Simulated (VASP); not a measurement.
All values below come from LDA (Ceperley-Alder, Perdew-Zunger), VASP's LDA PAW potentials (set 64) (plane waves; VASP).

The input files of a VASP run:

**INCAR**
```
! general
SYSTEM =ZnO
PREC   =Accurate
ENCUT  =620
LREAL  =.False.
LASPH  =.True.

! electronic loop
EDIFF  =1E-6
NELM   =100
ALGO   =Normal
LMAXMIX=4

! smearing
ISMEAR =0
SIGMA  =0.05

! ions
IBRION =2
NSW    =40
ISIF   =3
EDIFFG =-0.02
PSTRESS=300

! output
LWAVE  =.False.
LCHARG =.False.
```

File KPOINTS:
```
Automatic mesh
0
Gamma
8 8 5
0 0 0
```

### POSCAR
```
ZnO
1
    1.5263322087    -2.6436853826     0.0000000000
    1.5263322087     2.6436853826     0.0000000000
    0.0000000000     0.0000000000     4.9354183875
Zn O
2 2
Direct
  0.6666670000   0.3333330000   0.5018564652
  0.3333330000   0.6666670000   0.0018564652
  0.6666670000   0.3333330000   0.8801435348
  0.3333330000   0.6666670000   0.3801435348
```

POTCAR, in this order: Zn O (LDA.64 set). Program: vasp_std.

Output of the run:

File OSZICAR:
```
       N       E                     dE             d eps       ncg     rms          rms(c)
DAV:   1     0.315137647532E+03    0.31514E+03   -0.21387E+04  1328   0.285E+03
DAV:   2     0.768342041652E+01   -0.30745E+03   -0.29495E+03  1380   0.499E+02
DAV:   3    -0.233179072215E+02   -0.31001E+02   -0.30788E+02  1530   0.167E+02
DAV:   4    -0.239104985358E+02   -0.59259E+00   -0.59188E+00  1458   0.237E+01
DAV:   5    -0.239148749182E+02   -0.43764E-02   -0.43762E-02  1500   0.199E+00    0.207E+01
DAV:   6    -0.205932351317E+02    0.33216E+01   -0.10407E+01  2232   0.694E+01    0.135E+01
DAV:   7    -0.207333906695E+02   -0.14016E+00   -0.26460E+00  1332   0.185E+01    0.732E+00
DAV:   8    -0.207188460089E+02    0.14545E-01   -0.63894E-01  1972   0.794E+00    0.163E+00
DAV:   9    -0.206717871156E+02    0.47059E-01   -0.14631E-01  2126   0.733E+00    0.268E-01
DAV:  10    -0.206745972829E+02   -0.28102E-02   -0.39205E-02  1332   0.156E+00    0.143E-01
DAV:  11    -0.206743020390E+02    0.29524E-03   -0.14439E-03  1996   0.700E-01    0.276E-02
DAV:  12    -0.206743212441E+02   -0.19205E-04   -0.17417E-04  1730   0.304E-01    0.162E-02
DAV:  13    -0.206743197002E+02    0.15439E-05   -0.11614E-05  1622   0.814E-02    0.636E-03
DAV:  14    -0.206743196586E+02    0.41601E-07   -0.26320E-06   998   0.202E-02
   1 F= -.13216301E+02 E0= -.13216301E+02  d E =-.132163E+02
       N       E                     dE             d eps       ncg     rms          rms(c)
DAV:   1    -0.206539486136E+02    0.20371E-01   -0.64610E-02  1526   0.517E+00    0.478E-01
DAV:   2    -0.206501757701E+02    0.37728E-02   -0.14813E-02  1532   0.283E+00    0.199E-01
DAV:   3    -0.206498247979E+02    0.35097E-03   -0.35987E-04  1868   0.320E-01    0.106E-01
DAV:   4    -0.206496884860E+02    0.13631E-03   -0.14025E-04  2430   0.229E-01    0.146E-02
DAV:   5    -0.206496877372E+02    0.74878E-06   -0.32813E-05  1362   0.567E-02    0.783E-03
DAV:   6    -0.206496870125E+02    0.72470E-06   -0.50040E-06  1488   0.181E-02
   2 F= -.13216114E+02 E0= -.13216114E+02  d E =0.186395E-03
       N       E                     dE             d eps       ncg     rms          rms(c)
DAV:   1    -0.206701390135E+02   -0.20451E-01   -0.35247E-02  1526   0.383E+00    0.350E-01
DAV:   2    -0.206681129367E+02    0.20261E-02   -0.78956E-03  1540   0.208E+00    0.147E-01
DAV:   3    -0.206679219110E+02    0.19103E-03   -0.19161E-04  1882   0.250E-01    0.782E-02
DAV:   4    -0.206678486856E+02    0.73225E-04   -0.77515E-05  2370   0.165E-01    0.105E-02
DAV:   5    -0.206678483183E+02    0.36730E-06   -0.16980E-05  1362   0.410E-02    0.579E-03
DAV:   6    -0.206678479215E+02    0.39683E-06   -0.27218E-06  1124   0.136E-02
   3 F= -.13216326E+02 E0= -.13216326E+02  d E =-.256381E-04
```

**OUTCAR**
```
------------------------ aborting loop because EDIFF is reached ----------------------------------------
  FORCE on cell =-STRESS in cart. coord.  units (eV):
  Direction    XX          YY          ZZ          XY          YZ          ZX
  --------------------------------------------------------------------------------------
  Total        7.4533144      7.4533170      7.4883650      0.0000000      0.0000000      0.0000000
  in kB      300.0721788    300.0722853    301.4833238      0.0000000      0.0000000      0.0000000
  external PRESSURE =       0.5425960 kB  Pullay stress =     300.0000000 kB
  volume of cell :       39.80
      direct lattice vectors                 reciprocal lattice vectors
     1.525843578 -2.642839070 -0.000000000     0.327687587 -0.189190483  0.000000000
     1.525843578  2.642839070 -0.000000000     0.327687587  0.189190483  0.000000000
    -0.000000000 -0.000000000  4.934277399     0.000000000  0.000000000  0.202663920
  FREE ENERGIE OF THE ION-ELECTRON SYSTEM (eV)
  ---------------------------------------------------
  free  energy   TOTEN  =       -20.6678479215 eV

  energy  without entropy=      -20.6678479215  energy(sigma->0) =      -20.66784792
  enthalpy is  TOTEN    =       -13.2163263674 eV   P V=        7.4515215541

 reached required accuracy - stopping structural energy minimisation
```
(Selected blocks of OUTCAR.)

### CONTCAR
```
ZnO
   1.00000000000000
     1.5258435779332793   -2.6428390702545062   -0.0000000000000000
     1.5258435779332793    2.6428390702545062   -0.0000000000000000
    -0.0000000000000000   -0.0000000000000000    4.9342773990100692
  Zn              O
     2     2
Direct
     0.6666669999999968    0.3333330000000032    0.5018820108735262
     0.3333330000000032    0.6666669999999968    0.0018820108735263
     0.6666669999999968    0.3333330000000032    0.8801179891264717
     0.3333330000000032    0.6666669999999968    0.3801179891264716
```

The compound is ZnO in the wurtzite structure. This run relaxes it under an external pressure of 30 GPa, where the stable phase of ZnO is rocksalt, not wurtzite. Symmetry was kept, so distortions that lower it aren't found.
